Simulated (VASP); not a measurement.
Output of a VASP run:

**OUTCAR**
```
 ion  position               nearest neighbor table
   1  0.750  0.750  0.000-   3 2.29   4 2.29   5 2.29   6 2.29   2 2.95   2 2.95
   2  0.250  0.250  0.000-   3 2.29   4 2.29   5 2.29   6 2.29   1 2.95   1 2.95
   3  0.374  0.689  0.063-   1 2.29   2 2.29
   4  0.626  0.311  0.937-   1 2.29   2 2.29
   5  0.126  0.189  0.316-   1 2.29   2 2.29
   6  0.874  0.811  0.684-   1 2.29   2 2.29
  LATTYP: Found a body centered orthorhombic cell.
 ALAT       =     5.9016220000
 B/A-ratio  =     1.1373066591
 C/A-ratio  =     1.6093135074
 Subroutine PRICEL returns:
 Original cell was already a primitive cell.
 Subroutine GETGRP returns: Found  8 space group operations
The static configuration has the point symmetry C_2h.
 The point group associated with its full space group is D_2h.
The dynamic configuration has the point symmetry C_2h.
The overall configuration has the point symmetry C_2h.
 Subroutine INISYM returns: Found  8 space group operations
 Subroutine IBZKPT returns following result:
 Found      8 irreducible k-points:

 Following reciprocal coordinates:
            Coordinates               Weight
  0.000000  0.000000  0.000000      1.000000
  0.333333  0.000000 -0.000000      4.000000
 -0.000000  0.333333  0.000000      4.000000
  0.333333  0.333333  0.000000      8.000000
 -0.333333  0.333333  0.000000      4.000000
 -0.333333  0.333333  0.333333      2.000000
  0.333333 -0.333333  0.333333      2.000000
 -0.333333 -0.333333  0.333333      2.000000
   k-points           NKPTS =      8   k-points in BZ     NKDIM =      8   number of bands    NBANDS=     40
   number of dos      NEDOS =    301   number of ions     NIONS =      6
   total plane-waves  NPLWV =  64000
   dimension x,y,z NGX =    40 NGY =   40 NGZ =   40
   dimension x,y,z NGXF=    80 NGYF=   80 NGZF=   80
   ions per type =               2   4
   PREC   = accura    normal or accurate (medium, high low for compatibility)
   ISTART =      0    job   : 0-new  1-cont  2-samecut
   ICHARG =      2    charge: 1-file 2-atom 10-const
   ISPIN  =      1    spin polarized calculation?
   LNONCOLLINEAR =      T non collinear calculations
   LSORBIT =      T    spin-orbit coupling
   INIWAV =      1    electr: 0-lowe 1-rand  2-diag
   ENCUT  =  300.0 eV  22.05 Ry    4.70 a.u.   9.21  9.21  9.21*2*pi/ulx,y,z
   NELM   =    100;   NELMIN=  2; NELMDL= -5     # of ELM steps
   EDIFF  = 0.1E-05   stopping-criterion for ELM
   LREAL  =      F    real-space projection
   NLSPLINE    = F    spline interpolate recip. space projectors
   LMAXMIX     =    4 max onsite mixed and CHGCAR
   VOSKOWN=      0    Vosko Wilk Nusair interpolation
   EDIFFG = 0.1E-04   stopping-criterion for IOM
   NSW    =      0    number of steps for IOM
   NBLOCK =      1;   KBLOCK =      1    inner block; outer block
   IBRION =     -1    ionic relax: 0-MD 1-quasi-New 2-CG
   NFREE  =      0    steps in history (QN), initial steepest desc. (CG)
   ISIF   =      2    stress and relaxation
   ISYM   =      2    0-nonsym 1-usesym 2-fastsym
   TEIN   =    0.0    initial temperature
   TEBEG  =    0.0;   TEEND  =   0.0 temperature during run
   SMASS  =  -3.00    Nose mass-parameter (am)
   PSTRESS=    0.0 pullay stress
   NELECT =      32.0000    total number of electrons
   EFERMI =   0.00;   METHOD = LEGACY
   ISMEAR =     0;   SIGMA  =   0.01  broadening in eV -4-tet -1-fermi 0-gaus
   IALGO  =     38    algorithm
   LDIAG  =      T    sub-space diagonalisation (order eigenvalues)
   IMIX   =      4    mixing-type and parameters
     AMIX     =   0.40;   BMIX     =  1.00
     AMIX_MAG =   1.60;   BMIX_MAG =  1.00
     AMIN     =   0.10
   GGA     = PE    functional components
   VOSKOWN =     0    Vosko Wilk Nusair interpolation
   LHFCALC =     F    Hartree Fock is set to
   LHFONE  =     F    Hartree Fock one center treatment
   AEXX    =    0.0000 exact exchange contribution
   IVDW    =     0    specifies the selected vdW correction
   LEPSILON=     F    determine dielectric tensor
   LRPA    =     F    only Hartree local field effects (RPA)
...
```

### OSZICAR
```
       N       E                     dE             d eps       ncg     rms          rms(c)
DAV:   1     0.137790124771E+03    0.13779E+03   -0.91799E+03   640   0.842E+02
DAV:   2    -0.152159502091E+02   -0.15301E+03   -0.14833E+03   824   0.185E+02
DAV:   3    -0.277768742000E+02   -0.12561E+02   -0.12456E+02   768   0.595E+01
DAV:   4    -0.280734608395E+02   -0.29659E+00   -0.29573E+00   832   0.977E+00
DAV:   5    -0.280798926601E+02   -0.64318E-02   -0.64287E-02   768   0.140E+00    0.984E+00
DAV:   6    -0.276895061432E+02    0.39039E+00   -0.49209E-01   752   0.327E+00    0.573E+00
DAV:   7    -0.275939517917E+02    0.95554E-01   -0.48002E-01   744   0.330E+00    0.136E+00
DAV:   8    -0.275965396555E+02   -0.25879E-02   -0.29125E-02   768   0.905E-01    0.748E-01
DAV:   9    -0.275965360553E+02    0.36002E-05   -0.63482E-03   760   0.428E-01    0.189E-01
DAV:  10    -0.275967274181E+02   -0.19136E-03   -0.64008E-04   752   0.144E-01    0.787E-02
DAV:  11    -0.275968892384E+02   -0.16182E-03   -0.18048E-04   752   0.828E-02    0.347E-02
DAV:  12    -0.275969102025E+02   -0.20964E-04   -0.17207E-05   824   0.248E-02    0.231E-02
DAV:  13    -0.275969111929E+02   -0.99038E-06   -0.23490E-06   688   0.839E-03
   1 F= -.27596911E+02 E0= -.27596911E+02  d E =-.604177E-30  mag=     0.0000    -0.0000    -0.0000
```

**OUTCAR**
```
------------------------ aborting loop because EDIFF is reached ----------------------------------------
  FORCE on cell =-STRESS in cart. coord.  units (eV):
  Direction    XX          YY          ZZ          XY          YZ          ZX
  --------------------------------------------------------------------------------------
  Total        1.4791917      1.5916900      1.7815636      0.0000000      0.0000000      0.0000000
  in kB       12.5989002     13.5570959     15.1743292      0.0000000      0.0000000      0.0000000
  external PRESSURE =      13.7767751 kB  Pullay stress =       0.0000000 kB
  volume of cell :      188.11
      direct lattice vectors                 reciprocal lattice vectors
    -3.355977000  4.748780000  2.950811000     0.000000000  0.105290201  0.169444942
     3.355977000 -4.748780000  2.950811000     0.148987910  0.000000000  0.169444942
     3.355977000  4.748780000 -2.950811000     0.148987910  0.105290201  0.000000000
  FREE ENERGIE OF THE ION-ELECTRON SYSTEM (eV)
  ---------------------------------------------------
  free  energy   TOTEN  =       -27.5969111929 eV

  energy  without entropy=      -27.5969111929  energy(sigma->0) =      -27.59691119

 total charge

# of ion       s       p       d       tot
------------------------------------------
    1        0.726   0.832   0.000   1.558
    2        0.726   0.832   0.000   1.558
    3        1.473   2.373   0.043   3.889
    4        1.473   2.373   0.043   3.889
    5        1.473   2.373   0.043   3.889
    6        1.473   2.373   0.043   3.889
--------------------------------------------------
tot          7.346  11.155   0.170  18.671

 magnetization (x)

# of ion       s       p       d       tot
------------------------------------------
    1        0.000   0.000   0.000   0.000
    2        0.000   0.000   0.000   0.000
    3        0.000  -0.000  -0.000  -0.000
    4        0.000  -0.000  -0.000  -0.000
    5       -0.000   0.000   0.000   0.000
    6       -0.000   0.000   0.000   0.000
--------------------------------------------------
tot          0.000  -0.000   0.000  -0.000

 magnetization (y)

# of ion       s       p       d       tot
------------------------------------------
    1        0.000   0.000   0.000   0.000
    2        0.000   0.000   0.000   0.000
    3       -0.000   0.000  -0.000  -0.000
    4       -0.000   0.000  -0.000  -0.000
    5        0.000  -0.000   0.000  -0.000
    6        0.000  -0.000   0.000  -0.000
--------------------------------------------------
tot          0.000  -0.000   0.000  -0.000

 magnetization (z)

# of ion       s       p       d       tot
------------------------------------------
    1        0.000  -0.000   0.000  -0.000
    2        0.000  -0.000   0.000  -0.000
    3       -0.000  -0.000  -0.000  -0.000
    4       -0.000  -0.000  -0.000  -0.000
    5        0.000   0.000   0.000   0.000
    6        0.000   0.000   0.000   0.000
--------------------------------------------------
tot          0.000   0.000   0.000   0.000

...
```
(Selected blocks of OUTCAR.)

### POSCAR
```
SiSe2
1
   -3.3559770000     4.7487800000     2.9508110000
    3.3559770000    -4.7487800000     2.9508110000
    3.3559770000     4.7487800000    -2.9508110000
Si Se
2 4
Direct
  0.7500000000   0.7500000000   0.0000000000
  0.2500000000   0.2500000000   0.0000000000
  0.3736400000   0.6892700000   0.0629100000
  0.6263600000   0.3107300000   0.9370900000
  0.1263600000   0.1892700000   0.3156300000
  0.8736400000   0.8107300000   0.6843700000
```

Write an INCAR and KPOINTS that could have produced this output.

One answer among several that fit: the input of the run itself, PBE GGA with spin-orbit coupling, plane waves, VASP's PBE PAW potentials (set 64).

File KPOINTS:
```
K-points
0
gamma
3 3 3
```

INCAR:
```
# general
SYSTEM        = SiSe2
PREC          = Accurate
ENCUT         = 300
LREAL         = .FALSE.
LASPH         = .TRUE.

# electronic loop
EDIFF         = 1E-6
NELM          = 100
ALGO          = Normal
LMAXMIX       = 4

# smearing
ISMEAR        = 0
SIGMA         = 0.01

# functional
GGA           = PE
GGA_COMPAT    = .FALSE.

# spin
MAGMOM        = 18*0.0
LSORBIT       = .TRUE.
LNONCOLLINEAR = .TRUE.

# ions
ISIF          = 2

# output
LWAVE         = .FALSE.
LCHARG        = .FALSE.
LORBIT        = 11
```

POTCAR, in this order: Si Se (PBE.64 set). Program: vasp_ncl.

The structure comes from a computed database's SiSe2 entry; how it stands against other phases isn't given here. The cell was not relaxed at this level. The k-mesh is coarse (spacing up to 0.47 per Å, 2π included), so the numbers may not be converged in it. The printed stress and pressure also carry an uncorrected Pulay error from the 300 eV cutoff, so they don't show how far the cell is from equilibrium. The run is one of a series of settings (GGA_COMPAT = .FALSE., LNONCOLLINEAR = .TRUE., LSORBIT = .TRUE., MAGMOM = 0.0 0.0 0.0 0.0 0.0 0.0 0.0 0.0 0.0 0.0 0.0 0.0 0.0 0.0 0.0 0.0 0.0 0.0, program vasp_ncl against the base run), some of them coarse on purpose.
